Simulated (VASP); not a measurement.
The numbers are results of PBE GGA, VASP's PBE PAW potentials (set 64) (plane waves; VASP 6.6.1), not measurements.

The input files of a VASP run:

File POSCAR:
```
Al, (111) planes slid
1
    2.8637820000     0.0000000000     0.0000000000
   -1.4318910000     2.4801080000     0.0000000000
   -0.5369590000    -0.3100140000    21.0444170000
Al
9
Direct
  0.0000250000   0.0000120000   0.0001000000
  0.6944690000   0.3472350000   0.1112110000
  0.3889140000   0.6944570000   0.2223220000
  1.0833580000   1.0416790000   0.3334330000
  0.7778030000   0.3889010000   0.4445440000
  0.4722470000   0.7361240000   0.5556560000
  1.1666920000   1.0833460000   0.6667670000
  0.8611360000   0.4305680000   0.7778780000
  0.5555810000   0.7777900000   0.8889890000
```

File KPOINTS:
```
Automatic mesh
0
Gamma
14 14 2
0 0 0
```

**INCAR**
```
# general
SYSTEM =Al, (111) planes slid
PREC   =Normal
ENCUT  =400
LREAL  =Auto
LASPH  =.True.
SYMPREC=1E-4

# electronic loop
EDIFF  =1E-5
NELM   =100
NELMIN =4
ALGO   =Normal

# smearing
ISMEAR =1
SIGMA  =0.1

# functional
GGA    =PE

# ions
IBRION =2
NSW    =0
ISIF   =2
EDIFFG =-0.03

# output
LWAVE  =.True.
LCHARG =.False.
```

POTCAR, in this order: Al (PBE.64 set). Program: vasp_std.

The run wrote:

File OSZICAR:
```
       N       E                     dE             d eps       ncg     rms          rms(c)
DAV:   1     0.279958412490E+02    0.27996E+02   -0.79003E+03  4104   0.924E+02
DAV:   2    -0.308394669955E+02   -0.58835E+02   -0.56817E+02  5320   0.125E+02
DAV:   3    -0.336159704897E+02   -0.27765E+01   -0.26141E+01  5480   0.230E+01
DAV:   4    -0.337389641343E+02   -0.12299E+00   -0.10643E+00  5232   0.324E+00
DAV:   5    -0.337477677688E+02   -0.88036E-02   -0.84640E-02  5240   0.491E-01    0.390E+00
DAV:   6    -0.336398599238E+02    0.10791E+00   -0.11877E-01  5600   0.146E+00    0.233E+00
DAV:   7    -0.341139121982E+02   -0.47405E+00   -0.49733E+00  5574   0.882E+00    0.188E+00
DAV:   8    -0.335344230969E+02    0.57949E+00   -0.34045E+00  5294   0.723E+00    0.243E-01
DAV:   9    -0.335471779816E+02   -0.12755E-01   -0.16487E-01  5286   0.169E+00    0.357E-01
DAV:  10    -0.335478399255E+02   -0.66194E-03   -0.83242E-03  5192   0.408E-01    0.282E-01
DAV:  11    -0.335474321718E+02    0.40775E-03   -0.21140E-03  5126   0.152E-01    0.128E-01
DAV:  12    -0.335470056244E+02    0.42655E-03   -0.30378E-03  5126   0.220E-01    0.354E-02
DAV:  13    -0.335470221853E+02   -0.16561E-04   -0.42927E-04  5420   0.961E-02    0.371E-02
DAV:  14    -0.335470156518E+02    0.65336E-05   -0.89047E-05  4616   0.403E-02
   1 F= -.33547016E+02 E0= -.33547053E+02  d E =0.111037E-03
```

### OUTCAR
```
------------------------ aborting loop because EDIFF is reached ----------------------------------------
  FORCE on cell =-STRESS in cart. coord.  units (eV):
  Direction    XX          YY          ZZ          XY          YZ          ZX
  --------------------------------------------------------------------------------------
  Total       -0.0799344     -0.6209615      0.2150823      0.4685432      0.3394983      0.5880283
  in kB       -0.8568339     -6.6562225      2.3055141      5.0224174      3.6391564      6.3032035
  external PRESSURE =      -1.7358474 kB  Pullay stress =       0.0000000 kB
  volume of cell :      149.47
      direct lattice vectors                 reciprocal lattice vectors
     2.863782000  0.000000000  0.000000000     0.349188590  0.201604124  0.011879638
    -1.431891000  2.480108000  0.000000000     0.000000000  0.403208247  0.005939827
    -0.536959000 -0.310014000 21.044417000     0.000000000  0.000000000  0.047518541
 POSITION                                       TOTAL-FORCE (eV/Angst)
 -----------------------------------------------------------------------------------
      0.00000     -0.00000      0.00210         0.357217      0.206240      0.502731
      1.43189      0.82670      2.34037         0.002576      0.001487     -0.002214
      0.00000      1.65341      4.67864        -0.017189     -0.009924     -0.001185
     -0.00000     -0.00000      7.01690         0.002060      0.001189      0.004876
      1.43189      0.82670      9.35517        -0.000000      0.000000      0.000000
     -0.00000      1.65341     11.69346        -0.002060     -0.001189     -0.004876
      0.00000     -0.00000     14.03172         0.017189      0.009924      0.001185
      1.43189      0.82670     16.36999        -0.002576     -0.001487      0.002214
      0.00000      1.65340     18.70826        -0.357217     -0.206240     -0.502731
 -----------------------------------------------------------------------------------
    total drift:                               -0.000021      0.000009     -0.000014
  FREE ENERGIE OF THE ION-ELECTRON SYSTEM (eV)
  ---------------------------------------------------
  free  energy   TOTEN  =       -33.5470156518 eV

  energy  without entropy=      -33.5471266888  energy(sigma->0) =      -33.54705266
```
(Selected blocks of OUTCAR.)

The cell is a supercell, built from Al (fcc). VASP warned that the highest band is occupied, so more bands are needed.
